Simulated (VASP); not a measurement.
# Faces of rock-salt VN

How far do face, termination and an added layer move the work function? Model: rock-salt VN at a = 4.11 A.

Main program and level: VASP 6.6.1; PBEsol, no spin polarisation; plane waves and PAW (V_sv, N), in the first sound run; inputs show where later runs differ.

**1. Starting point**

The cell holds 11 atoms: 6 V and 5 N. Cell: a = 2.906 Å, b = 2.906 Å, c = 27.865 Å, α = 90.0°, β = 90.0°, γ = 120.0°. It derives from VN. Vacuum lies along c.

**2. Relax the state, PBEsol**

State “VN(111), V ends”: the free atoms relax.

Level: PBEsol, no spin polarisation; plane waves and PAW (V_sv, N).

The input, INCAR:

```
SYSTEM = V6N5
PREC = Normal
ENCUT = 400
EDIFF = 1E-05
NELM = 120
ISMEAR = 1
SIGMA = 0.1
LREAL = .FALSE.
ALGO = Fast
GGA = PS
NBANDS = 63
LASPH = .TRUE.
LORBIT = 11
LWAVE = .FALSE.
LCHARG = .FALSE.
KPAR = 2
IBRION = 2
NSW = 80
ISIF = 2
EDIFFG = -0.04
POTIM = 0.4
MAXMIX = 40
IDIPOL = 3
LDIPOL = .TRUE.
DIPOL = 0.5 0.5 0.5
ISYM = 2
```

The input, POSCAR:

```
V6N5
1.0
    2.9062088710      0.0000000000      0.0000000000
   -1.4531044350      2.5168507110      0.0000000000
    0.0000000000      0.0000000000     27.8645480320
V N
6 5
Direct
    0.0000000000      0.0000000000      0.2871031670
    0.6666666670      0.3333333330      0.3722619000
    0.3333333330      0.6666666670      0.4574206330
    0.0000000000      0.0000000000      0.5425793670
    0.6666666670      0.3333333330      0.6277381000
    0.3333333330      0.6666666670      0.7128968330
    0.3333333330      0.6666666670      0.3296825340
    0.0000000000      0.0000000000      0.4148412670
    0.6666666670      0.3333333330      0.5000000000
    0.3333333330      0.6666666670      0.5851587330
    0.0000000000      0.0000000000      0.6703174660
```

The input, KPOINTS:

```
Automatic mesh
0
Gamma
15 15 1
0 0 0
```

PAW data sets: V_sv and N (PBE family, release 64).

Launch:

```sh
> mpirun -np 2 vasp_std
```

The program printed:

```text
[banner, memory and clock lines left out]
running    2 mpi-ranks, on    1 nodes
[...]
|                                                                             |
|               ----> ADVICE to this user running VASP <----                  |
|                                                                             |
|     You enforced a specific xc type in the INCAR file but a different       |
|     [... a line on the potential file left out ...]
|     I HOPE YOU KNOW WHAT YOU ARE DOING!                                     |
|                                                                             |

 LDA part: xc-table for (Slater+PW92), standard interpolation
 POSCAR, INCAR and KPOINTS ok, starting setup
[...]
entering main loop
       N       E                     dE             d eps       ncg     rms          rms(c)
DAV:   1     0.137256621633E+04    0.13726E+04   -0.56445E+04  3874   0.139E+03
DAV:   2     0.370687767177E+01   -0.13689E+04   -0.13365E+04  3709   0.502E+02
[...]
[... from here on, the cycles between the ionic steps are left out ...]
   2 F= -.11049561E+03 E0= -.11049458E+03  d E =-.429974E+00
   3 F= -.11058748E+03 E0= -.11058636E+03  d E =-.521837E+00
   4 F= -.11058836E+03 E0= -.11058726E+03  d E =-.522722E+00
   5 F= -.11065440E+03 E0= -.11065275E+03  d E =-.660379E-01
   6 F= -.11069242E+03 E0= -.11069104E+03  d E =-.104052E+00
   7 F= -.11072093E+03 E0= -.11072051E+03  d E =-.285128E-01
   8 F= -.11073250E+03 E0= -.11073268E+03  d E =-.400800E-01
   9 F= -.11073555E+03 E0= -.11073606E+03  d E =-.431344E-01
  10 F= -.11073592E+03 E0= -.11073635E+03  d E =-.435028E-01
  11 F= -.11075247E+03 E0= -.11075277E+03  d E =-.165498E-01
  12 F= -.11075311E+03 E0= -.11075340E+03  d E =-.171875E-01
  13 F= -.11076411E+03 E0= -.11076466E+03  d E =-.110061E-01
  14 F= -.11076446E+03 E0= -.11076503E+03  d E =-.113542E-01
  15 F= -.11077305E+03 E0= -.11077361E+03  d E =-.859118E-02
  16 F= -.11077513E+03 E0= -.11077568E+03  d E =-.106740E-01
  17 F= -.11077795E+03 E0= -.11077824E+03  d E =-.282099E-02
  18 F= -.11077797E+03 E0= -.11077827E+03  d E =-.283655E-02
  19 F= -.11077875E+03 E0= -.11077912E+03  d E =-.778375E-03
  20 F= -.11077879E+03 E0= -.11077914E+03  d E =-.814974E-03
[...]
reached required accuracy - stopping structural energy minimisation
```

The job ended after 23 min (2 MPI ranks of Intel Xeon Platinum 8259CL at 2.50GHz (Skylake/Cascade Lake), shared host; peak memory 0.56 GiB).

Lines that name or quote the potential files are left out of all logs, and their timing lines are given in words.

Parts of OUTCAR (step 2):

```text
  Total       -3.5029917     -3.5029917     -3.4514337     -0.0000000      0.0000000      0.0000000
  in kB      -27.5367958    -27.5367958    -27.1315017     -0.0000000      0.0000000      0.0000000
  external PRESSURE =     -27.4016978 kB  Pullay stress =       0.0000000 kB

 POSITION                                       TOTAL-FORCE (eV/Angst)
 -----------------------------------------------------------------------------------
     -0.00000      0.00000      8.28898         0.000000     -0.000000      0.023791
      1.45310      0.83895     10.38742         0.000000     -0.000000     -0.000355
     -0.00000      1.67790     12.87443         0.000000     -0.000000     -0.024956
      0.00000      0.00000     14.99012         0.000000      0.000000      0.024956
      1.45310      0.83895     17.47713         0.000000     -0.000000      0.000355
     -0.00000      1.67790     19.57557        -0.000000     -0.000000     -0.023791
     -0.00000      1.67790      9.18941         0.000000     -0.000000      0.028901
      0.00000      0.00000     11.58458        -0.000000      0.000000      0.000845
      1.45310      0.83895     13.93227         0.000000     -0.000000      0.000000
     -0.00000      1.67790     16.27997         0.000000     -0.000000     -0.000845
      0.00000      0.00000     18.67514        -0.000000      0.000000     -0.028901
 -----------------------------------------------------------------------------------
    total drift:                                0.000007     -0.000003     -0.011248

  FREE ENERGIE OF THE ION-ELECTRON SYSTEM (eV)
  ---------------------------------------------------
  free  energy   TOTEN  =      -110.7787852652 eV

  energy  without entropy=     -110.7798608457  energy(sigma->0) =     -110.77914379

 reached required accuracy - stopping structural energy minimisation

[... 3 further parts left out ...]
[key lines of the parts left out:]
E-fermi :   3.4027
```

Numbers from this step:

```
energy(sigma→0) of the program : -110.7791 eV
ionic steps                    : 20
```

**3. Potential of the state, PBEsol**

State “VN(111), V ends”: a tighter run that also writes the potential.

Level: PBEsol, no spin polarisation; plane waves and PAW (V_sv, N).

The input, INCAR:

```
SYSTEM = V6N5
PREC = Normal
ENCUT = 400
EDIFF = 1E-06
NELM = 120
ISMEAR = 1
SIGMA = 0.1
LREAL = .FALSE.
ALGO = Fast
GGA = PS
NBANDS = 63
LASPH = .TRUE.
LORBIT = 11
LWAVE = .FALSE.
LCHARG = .FALSE.
KPAR = 2
IDIPOL = 3
LDIPOL = .TRUE.
DIPOL = 0.5 0.5 0.5
LVHAR = .TRUE.
LVACPOTAV = .TRUE.
NEDOS = 1500
```

The input, POSCAR:

```
V6N5
1.0
    2.9062088710      0.0000000000      0.0000000000
   -1.4531044350      2.5168507110      0.0000000000
    0.0000000000      0.0000000000     27.8645480320
V N
6 5
Direct
    0.0000000000      0.0000000000      0.2974740079
    0.6666666670      0.3333333330      0.3727825221
    0.3333333330      0.6666666670      0.4620362044
    0.0000000000      0.0000000000      0.5379637956
    0.6666666670      0.3333333330      0.6272174779
    0.3333333330      0.6666666670      0.7025259921
    0.3333333330      0.6666666670      0.3297884650
    0.0000000000      0.0000000000      0.4157462522
    0.6666666670      0.3333333330      0.5000000000
    0.3333333330      0.6666666670      0.5842537478
    0.0000000000      0.0000000000      0.6702115350
```

KPOINTS is that of step 2.

Launch:

```sh
> mpirun -np 2 vasp_std
```

The program printed:

```text
[banner, memory and clock lines left out]
running    2 mpi-ranks, on    1 nodes
[...]
[... a notice as in an earlier step ...]

 LDA part: xc-table for (Slater+PW92), standard interpolation
 POSCAR, INCAR and KPOINTS ok, starting setup
[...]
entering main loop
       N       E                     dE             d eps       ncg     rms          rms(c)
DAV:   1     0.138747617185E+04    0.13875E+04   -0.56877E+04  3930   0.139E+03
DAV:   2     0.458425218236E+00   -0.13870E+04   -0.13549E+04  3720   0.503E+02
DAV:   3    -0.132933750011E+03   -0.13339E+03   -0.13156E+03  4601   0.152E+02
DAV:   4    -0.137416314594E+03   -0.44826E+01   -0.43811E+01  4197   0.270E+01
[...]
RMM:  28    -0.110778786626E+03   -0.27466E-05   -0.61288E-06  2600   0.271E-03    0.421E-03
RMM:  29    -0.110778787842E+03   -0.12154E-05   -0.38134E-06  1694   0.129E-03    0.387E-03
RMM:  30    -0.110778788683E+03   -0.84142E-06   -0.21006E-06  1832   0.136E-03
|                                                                             |
|           W    W    AA    RRRRR   N    N  II  N    N   GGGG   !!!           |
|           W    W   A  A   R    R  NN   N  II  NN   N  G    G  !!!           |
|           W    W  A    A  R    R  N N  N  II  N N  N  G       !!!           |
|           W WW W  AAAAAA  RRRRR   N  N N  II  N  N N  G  GGG   !            |
|           WW  WW  A    A  R   R   N   NN  II  N   NN  G    G                |
|           W    W  A    A  R    R  N    N  II  N    N   GGGG   !!!           |
|                                                                             |
|     Did not find any points to average over, which means that no vacuum     |
|     field-free region was found. Please increase the size of  your cell     |
|     in the dimension of the dipole correction to obtain accurate            |
|     workfunction values.                                                    |
|                                                                             |

   1 F= -.11077879E+03 E0= -.11077915E+03  d E =0.107223E-02
|                                                                             |
|           W    W    AA    RRRRR   N    N  II  N    N   GGGG   !!!           |
|           W    W   A  A   R    R  NN   N  II  NN   N  G    G  !!!           |
|           W    W  A    A  R    R  N N  N  II  N N  N  G       !!!           |
|           W WW W  AAAAAA  RRRRR   N  N N  II  N  N N  G  GGG   !            |
|           WW  WW  A    A  R   R   N   NN  II  N   NN  G    G                |
|           W    W  A    A  R    R  N    N  II  N    N   GGGG   !!!           |
|                                                                             |
|     Did not find any points to average over, which means that no vacuum     |
|     field-free region was found. Please increase the size of  your cell     |
|     in the dimension of the dipole correction to obtain accurate            |
|     workfunction values.                                                    |
|                                                                             |
```

The job ended after 2.6 min (2 MPI ranks; peak memory 0.54 GiB; 5.1 min of CPU time).

From OUTCAR (step 3):

```text
  LATTYP: Found a hexagonal cell.
 ALAT       =     2.9062088710
 C/A-ratio  =     9.5879371610

 Subroutine GETGRP returns: Found 12 space group operations
 (whereof  6 operations were pure point group operations)

The static configuration has the point symmetry C_3v.
 The point group associated with its full space group is D_3d.

 Found     27 irreducible k-points:

   dimension x,y,z NGX =    14 NGY =   14 NGZ =  140
   dimension x,y,z NGXF=    28 NGYF=   28 NGZF=  280

   ENCUT  =  400.0 eV  29.40 Ry    5.42 a.u.   4.74  4.74 45.44*2*pi/ulx,y,z

   NELECT =     103.0000    total number of electrons

 dipolmoment           0.000000      0.000000     -0.000028 electrons x Angstroem

 E-fermi :   3.4026

 k-point     1 :       0.0000    0.0000    0.0000
  band No.  band energies     occupation
    ...
     53       2.5274      2.00000
     54       2.8947      2.00000
     55       3.0269      2.00000
     56       3.0269      2.00000
     57       3.2925      2.06537
     58       3.6512     -0.00247
     59       3.6512     -0.00246
     60       4.3149     -0.00000
     61       4.3180     -0.00000
     62       4.3313     -0.00000
    ...

 k-point     2 :       0.0667    0.0000    0.0000
  band No.  band energies     occupation
    ...
     52       2.5614      2.00000
     53       2.7177      2.00000
     54       2.7723      2.00000
     55       3.0538      2.00001
     56       3.1673      2.00436
     57       3.4949     -0.03016
     58       3.6944     -0.00029
     59       3.7796     -0.00000
     60       4.1077     -0.00000
     61       4.2771     -0.00000
    ...

  Total       -3.4935395     -3.4935395     -3.4424458     -0.0000000      0.0000000      0.0000000
  in kB      -27.4624927    -27.4624927    -27.0608483     -0.0000000      0.0000000      0.0000000
  external PRESSURE =     -27.3286112 kB  Pullay stress =       0.0000000 kB

 POSITION                                       TOTAL-FORCE (eV/Angst)
 -----------------------------------------------------------------------------------
      0.00000      0.00000      8.28898         0.000000     -0.000000      0.019793
      1.45310      0.83895     10.38742         0.000000      0.000000     -0.008600
     -0.00000      1.67790     12.87443        -0.000000      0.000000     -0.021478
      0.00000      0.00000     14.99012         0.000000     -0.000000      0.021478
      1.45310      0.83895     17.47713        -0.000000     -0.000000      0.008600
     -0.00000      1.67790     19.57557        -0.000000     -0.000000     -0.019793
     -0.00000      1.67790      9.18941         0.000000      0.000000      0.029978
      0.00000      0.00000     11.58458        -0.000000     -0.000000     -0.000757
      1.45310      0.83895     13.93227         0.000000     -0.000000     -0.000000
     -0.00000      1.67790     16.27997         0.000000     -0.000000      0.000757
      0.00000      0.00000     18.67514        -0.000000     -0.000000     -0.029978
 -----------------------------------------------------------------------------------
    total drift:                                0.000007     -0.000003     -0.005220

  FREE ENERGIE OF THE ION-ELECTRON SYSTEM (eV)
  ---------------------------------------------------
  free  energy   TOTEN  =      -110.7787886833 eV

  energy  without entropy=     -110.7798609133  energy(sigma->0) =     -110.77914609

 total charge
# of ion       s       p       d       tot
------------------------------------------
    1        2.273   6.272   3.250  11.796
    2        2.244   6.289   3.219  11.752
    3        2.250   6.302   3.232  11.784
    4        2.250   6.302   3.232  11.784
    5        2.244   6.289   3.219  11.752
    6        2.273   6.272   3.250  11.796
    7        1.270   2.478   0.000   3.748
    8        1.247   2.438   0.000   3.685
    9        1.264   2.500   0.000   3.764
   10        1.247   2.438   0.000   3.685
   11        1.270   2.478   0.000   3.748
--------------------------------------------------
tot         19.834  50.058  19.402  89.294

[... 2 parts as in an earlier step ...]

[... 7 further parts left out ...]
```

This run gave:

| Item | Value |
| --- | --- |
| energy(sigma→0) of the program | -110.7791 eV |
| work function, from the planar potential, upper and lower side | 4.90, 4.90 eV |

**4. Relax the state, PBEsol**

State “VN(111), V ends, one layer of F on top”: the free atoms relax.

Level: PBEsol, no spin polarisation; plane waves and PAW (V_sv, N, F).

System, named by how it was started: F on VN(111). The cell holds 12 atoms: 6 V, 5 N and 1 F. Its edges and angles: a = 2.906 Å, b = 2.906 Å, c = 29.165 Å, α = 90.0°, β = 90.0°, γ = 120.0°. It derives from VN. Vacuum lies along c.

The input, INCAR:

```
SYSTEM = V6N5F
PREC = Normal
ENCUT = 400
EDIFF = 1E-05
NELM = 120
ISMEAR = 1
SIGMA = 0.1
LREAL = .FALSE.
ALGO = Fast
GGA = PS
NBANDS = 68
LASPH = .TRUE.
LORBIT = 11
LWAVE = .FALSE.
LCHARG = .FALSE.
KPAR = 2
IBRION = 2
NSW = 80
ISIF = 2
EDIFFG = -0.04
POTIM = 0.4
MAXMIX = 40
IDIPOL = 3
LDIPOL = .TRUE.
DIPOL = 0.5 0.5 0.498
ISYM = 2
```

The input, POSCAR:

```
V6N5F
1.0
    2.9062088710      0.0000000000      0.0000000000
   -1.4531044350      2.5168507110      0.0000000000
    0.0000000000      0.0000000000     29.1645480320
V N F
6 5 1
Direct
    0.0000000000      0.0000000000      0.2743056400
    0.6666666670      0.3333333330      0.3556684500
    0.3333333330      0.6666666670      0.4370312610
    0.0000000000      0.0000000000      0.5183940720
    0.6666666670      0.3333333330      0.5997568830
    0.3333333330      0.6666666670      0.6811196940
    0.3333333330      0.6666666670      0.3149870450
    0.0000000000      0.0000000000      0.3963498560
    0.6666666670      0.3333333330      0.4777126670
    0.3333333330      0.6666666670      0.5590754780
    0.0000000000      0.0000000000      0.6404382890
    0.6666666670      0.3333333330      0.7256943600
```

KPOINTS is that of step 3.

PAW data sets: V_sv, N and F (PBE family, release 64).

Launch:

```sh
> mpirun -np 2 vasp_std
```

The program printed:

```text
[banner, memory and clock lines left out]
running    2 mpi-ranks, on    1 nodes
[...]
[... a notice as in an earlier step ...]

 LDA part: xc-table for (Slater+PW92), standard interpolation
 POSCAR, INCAR and KPOINTS ok, starting setup
[...]
entering main loop
       N       E                     dE             d eps       ncg     rms          rms(c)
DAV:   1     0.146528471913E+04    0.14653E+04   -0.59952E+04  4248   0.138E+03
DAV:   2     0.170387626608E+02   -0.14482E+04   -0.14060E+04  3936   0.493E+02
DAV:   3    -0.138870544767E+03   -0.15591E+03   -0.15322E+03  4852   0.154E+02
DAV:   4    -0.145175119562E+03   -0.63046E+01   -0.62260E+01  4648   0.299E+01
[...]
RMM:  36    -0.116552914320E+03   -0.15926E-04   -0.60505E-05  2272   0.739E-03    0.170E-02
RMM:  37    -0.116552925068E+03   -0.10749E-04   -0.47822E-05  1810   0.575E-03    0.135E-02
RMM:  38    -0.116552931432E+03   -0.63642E-05   -0.30352E-05  2051   0.573E-03
   1 F= -.11655293E+03 E0= -.11655383E+03  d E =-.116553E+03
[... from here on, the cycles between the ionic steps are left out ...]
   2 F= -.11690292E+03 E0= -.11690163E+03  d E =-.349986E+00
   3 F= -.11697508E+03 E0= -.11697530E+03  d E =-.422144E+00
   5 F= -.11708122E+03 E0= -.11708052E+03  d E =-.106143E+00
   7 F= -.11712923E+03 E0= -.11712986E+03  d E =-.480108E-01
   9 F= -.11715847E+03 E0= -.11715821E+03  d E =-.292365E-01
  11 F= -.11717880E+03 E0= -.11717972E+03  d E =-.203369E-01
  13 F= -.11720513E+03 E0= -.11720657E+03  d E =-.263276E-01
  15 F= -.11721120E+03 E0= -.11721251E+03  d E =-.607145E-02
  17 F= -.11721645E+03 E0= -.11721767E+03  d E =-.525081E-02
  19 F= -.11722192E+03 E0= -.11722321E+03  d E =-.546727E-02
  21 F= -.11722477E+03 E0= -.11722621E+03  d E =-.284580E-02
  23 F= -.11722553E+03 E0= -.11722694E+03  d E =-.762196E-03
  24 F= -.11722578E+03 E0= -.11722718E+03  d E =-.252442E-03
 trial-energy change:   -0.000252  1 .order   -0.000247   -0.000390   -0.000105
 step:   1.9198(harm=  1.9198)  dis= 0.00329  next Energy=  -117.225794 (dE=-0.267E-03)
 reached required accuracy - stopping structural energy minimisation
```

The job ended after 29 min (2 MPI ranks; peak memory 0.61 GiB; 57 min of CPU time).

OUTCAR, selected parts (step 4):

```text
  Total       -2.4162113     -2.4162113     -4.2359595     -0.0000000      0.0000000      0.0000000
  in kB      -18.1470473    -18.1470473    -31.8143353     -0.0000000      0.0000000      0.0000000
  external PRESSURE =     -22.7028100 kB  Pullay stress =       0.0000000 kB

 POSITION                                       TOTAL-FORCE (eV/Angst)
 -----------------------------------------------------------------------------------
     -0.00000      0.00000      8.33006        -0.000000      0.000000     -0.006421
      1.45310      0.83895     10.42473         0.000000      0.000000      0.005678
     -0.00000      1.67790     12.90434         0.000000      0.000000      0.026579
      0.00000      0.00000     15.01298         0.000000      0.000000      0.003308
      1.45310      0.83895     17.51100         0.000000      0.000000      0.001203
     -0.00000      1.67790     19.57681        -0.000000      0.000000     -0.035698
     -0.00000      1.67790      9.23069         0.000000      0.000000     -0.017188
      0.00000      0.00000     11.61785        -0.000000      0.000000      0.010615
      1.45310      0.83895     13.95501         0.000000      0.000000      0.000290
     -0.00000      1.67790     16.30442         0.000000     -0.000000      0.019111
      0.00000      0.00000     18.67159         0.000000     -0.000000     -0.004294
      1.45310      0.83895     20.88009        -0.000000      0.000000     -0.003183
 -----------------------------------------------------------------------------------
    total drift:                               -0.000140     -0.000176      0.019694

  FREE ENERGIE OF THE ION-ELECTRON SYSTEM (eV)
  ---------------------------------------------------
  free  energy   TOTEN  =      -117.2257800550 eV

  energy  without entropy=     -117.2299708690  energy(sigma->0) =     -117.22717699

[... 1 part as in an earlier step ...]

[... 3 further parts left out ...]
[key lines of the parts left out:]
E-fermi :   3.1733
```

This run gave:

| Quantity | Value |
| --- | --- |
| energy(sigma→0) of the program | -117.2272 eV |
| ionic steps | 24 |

[end of part 1 of 2]

[Lines on the potential files, build, host, timing and source positions are cut from VASP's logs without a mark.]

[Logs are printed without paths, hosts, clocks, repeated set-up lines and the standing remarks that a program may print on its own settings, such as how far it seeks lower states.]

[Hosts, paths, dates, database ids (printed as entryN), source tags and the programs' standing remarks are cut or masked in the printed files.]

[In band tables of VASP the shares of atoms and orbitals are scaled to a sum of 1 inside the atoms' spheres.]
